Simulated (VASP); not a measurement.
InP (zinc blende): the PBEsol highest Γ mode (no LO-TO splitting) against the volume, with the cell scaled uniformly; PBEsol's own equilibrium is at 25.380 Å³/atom. VASP (PAW), 400 eV cut-off, 13×13×13 Γ-centred mesh, Gaussian smearing of 0.010 eV, potentials In_d P.  Unless said otherwise, spin-orbit coupling is left out, though it shifts the bands of the heavy elements here. The row at 22.335 Å³/atom has a 9×9×9 mesh instead. Fit ln ω as a straight line in ln V.

```
V (Å³/atom)  ln(ω/cm⁻¹)
-----------  ----------
22.335           5.8519
23.096           5.8100
23.858           5.7685
24.619           5.7281
25.38            5.6883
26.142           5.6496
```

Task: Fit the rows as the text says and predict the value at 26.903.

Result: The slope is -1.29, a mode Grüneisen parameter of 1.29. The line misses the rows by up to 0.0009 and gives 5.6134 at 26.903. The run gave 5.6128, -0.0006 from the line.

Left out are failed runs and those whose mesh is unfit for this quantity.

The compound is InP in the zinc blende structure.
